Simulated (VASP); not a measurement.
# LuAs (zincblende type) (F-43m) in VASP: further runs

Runs on LuAs (zincblende type). Level: LDA. Tasks: single point.

Program: VASP 6.6.1. These are calculated values, not measurements. Logs are shortened: lines on timing, memory, paths and dates and some standing lists are left out, and cuts for length are marked.

## (1) The cell of the first run

Symmetry: F-43m, No. 216, cubic system. Conventional cell: a = 5.225 Å, b = 5.225 Å, c = 5.225 Å, α = 90.00°, β = 90.00°, γ = 90.00°. Within 3.0 Å of Lu (site symmetry -43m) lie 4 As at 2.26 Å. Within 3.0 Å of As (site symmetry -43m) lie 4 Lu at 2.26 Å.

## (2) Single point, LDA (17.83 Å³/atom)

File INCAR:

```
SYSTEM = LuAs
ALGO = Normal ; EDIFF = 1E-6
ENCUT = 520 ; GGA = CA
ISIF = 2 ; ISMEAR = -1
LASPH = .TRUE. ; LCHARG = .FALSE.
LREAL = .FALSE. ; LWAVE = .FALSE.
NBANDS = 22 ; NELM = 100
PREC = Accurate ; SIGMA = 0.05
```

File KPOINTS:

```
k-points
0
G
  11 11 11
  0 0 0
```

File POSCAR:

```
LuAs
1.0
    0.0000000000      2.6123802141      2.6123802141
    2.6123802141      0.0000000000      2.6123802141
    2.6123802141      2.6123802141      0.0000000000
Lu As
1 1
Direct
    0.0000000000      0.0000000000      0.0000000000
    0.2500000000      0.2500000000      0.2500000000
```

Potentials or basis: VASP PAW PBE potentials, release 64 (Lu, As).

Command:

```bash
$ cat potpaw_PBE.64/Lu/POTCAR potpaw_PBE.64/As/POTCAR > POTCAR
$ mpirun -np 1 vasp_std > vasp.out
```

OUTCAR:

```text
SYSTEM = LuAs
   EDIFF = 1E-6
   ENCUT = 520
   GGA = CA
   ISIF = 2
   ISMEAR = -1
   LASPH = .TRUE.
   LREAL = .FALSE.
   NELM = 100
   PREC = Accurate

 ion  position               nearest neighbor table
   1  0.000  0.000  0.000-   2 2.26   2 2.26   2 2.26   2 2.26
   2  0.250  0.250  0.250-   1 2.26   1 2.26   1 2.26   1 2.26

  LATTYP: Found a face centered cubic cell.
 ALAT       =     5.2247604282

  Lattice vectors:

 A1 = (   0.0000000000,   2.6123802141,   2.6123802141)
 A2 = (   2.6123802141,   0.0000000000,   2.6123802141)
 A3 = (   2.6123802141,   2.6123802141,   0.0000000000)

Analysis of symmetry for initial positions (statically):
=====================================================================
 Subroutine PRICEL returns:
 Original cell was already a primitive cell.

 Routine SETGRP: Setting up the symmetry group for a
 face centered cubic supercell.

 Subroutine GETGRP returns: Found 24 space group operations
 (whereof 24 operations were pure point group operations)
 out of a pool of 48 trial point group operations.

The static configuration has the point symmetry T_d .

Analysis of symmetry for dynamics (positions and initial velocities):
=====================================================================
 Subroutine PRICEL returns:
 Original cell was already a primitive cell.

 Routine SETGRP: Setting up the symmetry group for a
 face centered cubic supercell.

 Subroutine GETGRP returns: Found 24 space group operations
 (whereof 24 operations were pure point group operations)
 out of a pool of 48 trial point group operations.

The dynamic configuration has the point symmetry T_d .

 Subroutine INISYM returns: Found 24 space group operations
 (whereof 24 operations are pure point group operations),
 and found     1 'primitive' translations

----------------------------------------------------------------------------------------

                                     Primitive cell

  volume of cell :      35.6565

  direct lattice vectors                    reciprocal lattice vectors
     0.000000000  2.612380214  2.612380214    -0.191396336  0.191396336  0.191396336
     2.612380214  0.000000000  2.612380214     0.191396336 -0.191396336  0.191396336
     2.612380214  2.612380214  0.000000000     0.191396336  0.191396336 -0.191396336

  length of vectors
     3.694463529  3.694463529  3.694463529     0.331508178  0.331508178  0.331508178

  position of ions in fractional coordinates (direct lattice)
     0.000000000  0.000000000  0.000000000
     0.250000000  0.250000000  0.250000000

  ion indices of the primitive-cell ions
   primitive index   ion index
                 1           1
                 2           2

----------------------------------------------------------------------------------------

 KPOINTS: k-points

Automatic generation of k-mesh.
 Grid dimensions read from file:
 generate k-points for:   11   11   11

 Generating k-lattice:

  Cartesian coordinates                     Fractional coordinates (reciprocal lattice)
    -0.017399667  0.017399667  0.017399667     0.090909091  0.000000000  0.000000000
     0.017399667 -0.017399667  0.017399667     0.000000000  0.090909091  0.000000000
     0.017399667  0.017399667 -0.017399667     0.000000000  0.000000000  0.090909091

  Length of vectors
     0.030137107  0.030137107  0.030137107

  Shift w.r.t. Gamma in fractional coordinates (k-lattice)
     0.000000000  0.000000000  0.000000000

 Subroutine IBZKPT returns following result:
 ===========================================

 Found     56 irreducible k-points:

 Following reciprocal coordinates:
            Coordinates               Weight
  0.000000  0.000000  0.000000      1.000000
  0.090909  0.000000  0.000000      8.000000
  0.181818  0.000000  0.000000      8.000000
  0.272727  0.000000  0.000000      8.000000
  0.363636  0.000000  0.000000      8.000000
  0.454545  0.000000  0.000000      8.000000
[... 16 lines left out ...]
 -0.272727  0.181818  0.000000     24.000000
 -0.181818  0.181818  0.000000     12.000000
 [... further k-points ...]
   k-points           NKPTS =     56   k-points in BZ     NKDIM =     56   number of bands    NBANDS=     22
   number of dos      NEDOS =    301   number of ions     NIONS =      2
   total plane-waves  NPLWV =  21952
   dimension x,y,z NGX =    28 NGY =   28 NGZ =   28
   dimension x,y,z NGXF=    56 NGYF=   56 NGZF=   56
   ions per type =               1   1
   NGX,Y,Z   is equivalent  to a cutoff of  12.60, 12.60, 12.60 a.u.
   NGXF,Y,Z  is equivalent  to a cutoff of  25.20, 25.20, 25.20 a.u.
 SYSTEM =  LuAs
   PREC   = accura    normal or accurate (medium, high low for compatibility)
   ISTART =      0    job   : 0-new  1-cont  2-samecut
   ICHARG =      2    charge: 1-file 2-atom 10-const
   ISPIN  =      1    spin polarized calculation?
   LNONCOLLINEAR =      F non collinear calculations
   LSORBIT =      F    spin-orbit coupling
   LASPH  =      T    aspherical Exc in radial PAW
   ENCUT  =  520.0 eV  38.22 Ry    6.18 a.u.   6.87  6.87  6.87*2*pi/ulx,y,z
   NELM   =    100;   NELMIN=  2; NELMDL= -5     # of ELM steps
   EDIFF  = 0.1E-05   stopping-criterion for ELM
   LREAL  =      F    real-space projection
[... 7 lines left out ...]
   TEBEG  =    0.0;   TEEND  =   0.0 temperature during run
   PSTRESS=    0.0 pullay stress
   NELECT =      30.0000    total number of electrons
   NUPDOWN=      -1.0000    fix difference up-down
   EMIN   =  10.00;   EMAX   =-10.00  energy-range for DOS
   EFERMI =   0.00;   METHOD = LEGACY
   ISMEAR =    -1;   SIGMA  =   0.05  broadening in eV -4-tet -1-fermi 0-gaus
   EFERMI_NEDOS =   21; number of points for ismear=-14 and -15
   IALGO  =     38    algorithm
   IMIX   =      4    mixing-type and parameters
     AMIX     =   0.40;   BMIX     =  1.00
     AMIX_MAG =   1.60;   BMIX_MAG =  1.00
  volume/ion in A,a.u.               =      17.83       120.31
  Fermi-wavevector in a.u.,A,eV,Ry     =   1.545499  2.920571 32.498450  2.388569
  Thomas-Fermi vector in A             =   2.650869
   LORBIT       =      0    0 simple, 1 ext, 2 COOP (PROOUT), +10 PAW based schemes
   GGA     = CA    functional components
   LHFCALC =     F    Hartree Fock is set to
   AEXX    =    0.0000 exact exchange contribution
   IVDW    =     0    specifies the selected vdW correction
   LEPSILON=     F    determine dielectric tensor
   LRPA    =     F    only Hartree local field effects (RPA)
 non-spin polarized calculation
  energy-cutoff  :      520.00
  volume of cell :       35.66
 maximum number of plane-waves:       974
   NGX = 13   NGY = 13   NGZ = 13

 number of electron      29.9999997 magnetization

 Free energy of the ion-electron system (eV)
  ---------------------------------------------------
  ext. energy  EPLUGINS =         0.00000000
  ---------------------------------------------------
  free energy    TOTEN  =        -8.26002807 eV

  energy without entropy =       -8.25759965  energy(sigma->0) =       -8.25881386

 E-fermi :   4.4813     XC(G=0): -12.0728

 val. band max:        4.3898935422   @ k =   0.4545   0.4545   0.0000
 cond. band min:       4.5133439477   @ k =   0.4545   0.4545   0.0000
 fundamental gap:      0.1234504055
 Fermi energy:         4.4813382886

 k-point     1 :       0.0000    0.0000    0.0000
  band No.  band energies     occupation
      1     -50.2897      2.00000
      2     -21.3313      2.00000
      3     -21.3313      2.00000
      4     -21.3313      2.00000
      5      -7.8744      2.00000
      6       0.2214      2.00000
[... 14 lines left out ...]
     21      13.4412      0.00000
     22      17.9122      0.00000

 k-point     2 :       0.0909    0.0000    0.0000
  band No.  band energies     occupation
      1     -50.2878      2.00000
      2     -21.3783      2.00000
      3     -21.3374      2.00000
      4     -21.3374      2.00000
      5      -7.7218      2.00000
      6       0.2042      2.00000
[... 14 lines left out ...]
     21      13.8707      0.00000
     22      17.5074      0.00000

 k-point     3 :       0.1818    0.0000    0.0000
  band No.  band energies     occupation
      1     -50.2828      2.00000
      2     -21.5015      2.00000
      3     -21.3536      2.00000
      4     -21.3536      2.00000
      5      -7.3086      2.00000
      6       0.1669      2.00000
[... 14 lines left out ...]
     21      14.8235      0.00000
     22      15.1342      0.00000

 k-point     4 :       0.2727    0.0000    0.0000
  band No.  band energies     occupation
      1     -50.2762      2.00000
      2     -21.6570      2.00000
      3     -21.3748      2.00000
      4     -21.3748      2.00000
      5      -6.7606      2.00000
      6       0.1462      2.00000
[... 14 lines left out ...]
     21      14.6048      0.00000
     22      14.6048      0.00000

 k-point     5 :       0.3636    0.0000    0.0000
  band No.  band energies     occupation
      1     -50.2702      2.00000
      2     -21.7944      2.00000
      3     -21.3941      2.00000
      4     -21.3941      2.00000
      5      -6.2560      2.00000
      6       0.1884      2.00000
[... 417 lines left out ...]
 k-point    22 :      -0.3636    0.1818    0.0000
  band No.  band energies     occupation
      1     -50.2644      2.00000
      2     -21.8217      2.00000
      3     -21.5131      2.00000
      4     -21.4191      2.00000
      5      -5.7113      2.00000
      6       0.1424      2.00000
[... 14 lines left out ...]
     21      13.2113      0.00000
     22      16.8125      0.00000

 k-point    23 :      -0.2727    0.1818    0.0000
  band No.  band energies     occupation
      1     -50.2684      2.00000
      2     -21.7479      2.00000
      3     -21.4953      2.00000
      4     -21.3949      2.00000
      5      -6.0645      2.00000
      6       0.1053      2.00000
[... 14 lines left out ...]
     21      14.7987      0.00000
     22      14.8072      0.00000

 k-point    24 :      -0.1818    0.1818    0.0000
  band No.  band energies     occupation
      1     -50.2740      2.00000
      2     -21.6525      2.00000
      3     -21.4506      2.00000
      4     -21.3713      2.00000
      5      -6.5554      2.00000
      6       0.0918      2.00000
[... 14 lines left out ...]
     21      14.3231      0.00000
     22      16.0888      0.00000

 [... further k-points ...]

------------------------ aborting loop because EDIFF is reached ----------------------------------------

  FORCE on cell =-STRESS in cart. coord.  units (eV):
  Direction    XX          YY          ZZ          XY          YZ          ZX
  --------------------------------------------------------------------------------------
  -------------------------------------------------------------------------------------
  Total       17.7276092     17.7276092     17.7276092      0.0000000      0.0000000      0.0000000
  in kB      796.5656956    796.5656956    796.5656956      0.0000000      0.0000000      0.0000000
  external PRESSURE =     796.5656956 kB  Pullay stress =       0.0000000 kB

 VOLUME and BASIS-vectors are now :
 -----------------------------------------------------------------------------
  energy-cutoff  :      520.00
  volume of cell :       35.66
      direct lattice vectors                 reciprocal lattice vectors
     0.000000000  2.612380214  2.612380214    -0.191396336  0.191396336  0.191396336
     2.612380214  0.000000000  2.612380214     0.191396336 -0.191396336  0.191396336
     2.612380214  2.612380214  0.000000000     0.191396336  0.191396336 -0.191396336

 POSITION                                       TOTAL-FORCE (eV/Angst)
 -----------------------------------------------------------------------------------
      0.00000      0.00000      0.00000         0.000000      0.000000      0.000000
      1.30619      1.30619      1.30619        -0.000000     -0.000000     -0.000000
 -----------------------------------------------------------------------------------
    total drift:                                0.000002      0.000002      0.000002

  FREE ENERGIE OF THE ION-ELECTRON SYSTEM (eV)
  ---------------------------------------------------
  free  energy   TOTEN  =        -8.2600280712 eV

  energy  without entropy=       -8.2575996540  energy(sigma->0) =       -8.25881386
```

Wall time 70 s (1 thread of Intel Xeon 8259CL, shared host); peak memory 0.19 GiB.

Results:

```yaml
Free_energy: -8.2600 eV
Pressure: 79.7 GPa
Band_gap_on_the_k_mesh: 0.12 eV
```

Caveat: the cell stands under pressure; semilocal functionals underestimate gaps, and a narrow one can read as zero; the PAW data sets were made with another functional, which shifts forces and pressure a little; spin-orbit coupling is left out, which moves the levels of the heavy elements; an odd mesh through Γ misses points on the zone boundary, where band edges can lie.

## (3) Single point, LDA (17.83 Å³/atom)

File INCAR:

```
PREC = Accurate ; ENCUT = 520
EDIFF = 1E-7 ; ISMEAR = -1
SIGMA = 0.05 ; LREAL = False
LASPH = True ; NELM = 80
ALGO = Normal ; ISIF = 2
LWAVE = False ; LCHARG = False
GGA = CA ; NBANDS = 22
```

File KPOINTS:

```
regular mesh
0
Gamma
  11 11 11
```

POSCAR is that of step 2.

Potentials or basis: VASP PAW PBE potentials, release 64 (Lu, As).

Command:

```bash
$ cat potpaw_PBE.64/Lu/POTCAR potpaw_PBE.64/As/POTCAR > POTCAR
$ mpirun -np 1 vasp_std > vasp.out
```

Wall time 84 s (1 thread of Intel Xeon 8259CL, shared host); peak memory 0.19 GiB.

The run converged. Its results:

```
Free energy            : -8.2600 eV
Pressure               : 79.6 GPa
Band gap on the k mesh : 0.12 eV
```

Levels at points of the mesh, in eV from the valence-band top:
| k point | band 12 | band 13 | band 14 | band 15 | band 16 | band 17 | band 18 | band 19 |
| --- | --- | --- | --- | --- | --- | --- | --- | --- |
| (0.00, 0.00, 0.00) | -3.93 | -2.38 | -2.38 | -2.38 | 3.29 | 3.29 | 4.40 | 9.05 |

Caveat: the cell stands under pressure; semilocal functionals underestimate gaps, and a narrow one can read as zero; the PAW data sets were made with another functional, which shifts forces and pressure a little; spin-orbit coupling is left out, which moves the levels of the heavy elements; an odd mesh through Γ misses points on the zone boundary, where band edges can lie.

## (4) Single point, LDA (20.21 Å³/atom)

This run uses another cell than the first one, of 20.21 Å³/atom.

File INCAR:

```
SYSTEM = LuAs
PREC = Accurate
ENCUT = 520
EDIFF = 1E-7
ISMEAR = -1
SIGMA = 0.05
LREAL = .False.
LASPH = .True.
NELM = 80
ALGO = Normal
ISIF = 2
LWAVE = .False.
LCHARG = .True.
GGA = CA
LELF = .True.
LVHAR = .True.
NBANDS = 22
```

File KPOINTS:

```
Automatic mesh
0
Gamma
  11 11 11
  0 0 0
```

File POSCAR:

```
LuAs
1.0
    0.0000000000      2.7236770196      2.7236770196
    2.7236770196      0.0000000000      2.7236770196
    2.7236770196      2.7236770196      0.0000000000
Lu As
1 1
Direct
    0.0000000000      0.0000000000      0.0000000000
    0.2500000000      0.2500000000      0.2500000000
```

Command:

```bash
$ cat potpaw_PBE.64/Lu/POTCAR potpaw_PBE.64/As/POTCAR > POTCAR
$ mpirun -np 1 vasp_std > vasp.out
```

Run time: 1.9 min. Hardware: 1 thread of Intel Xeon 8259CL, shared host; peak memory 0.2 GiB.

Results (log left out):

| Property | Result |
| --- | --- |
| Free energy | -10.1265 eV |
| Pressure | 48.4 GPa |
| Band gap on the k mesh | 0.56 eV |

Levels at points of the mesh, in eV from the valence-band top:
```
           k point  band 13  band 14  band 15  band 16  band 17  band 18
(0.00, 0.00, 0.00)    -1.84    -1.84    -1.84     3.52     3.52     4.00
```

Caveat: the cell stands under pressure; semilocal functionals underestimate gaps, and a narrow one can read as zero; the PAW data sets were made with another functional, which shifts forces and pressure a little; spin-orbit coupling is left out, which moves the levels of the heavy elements; an odd mesh through Γ misses points on the zone boundary, where band edges can lie.
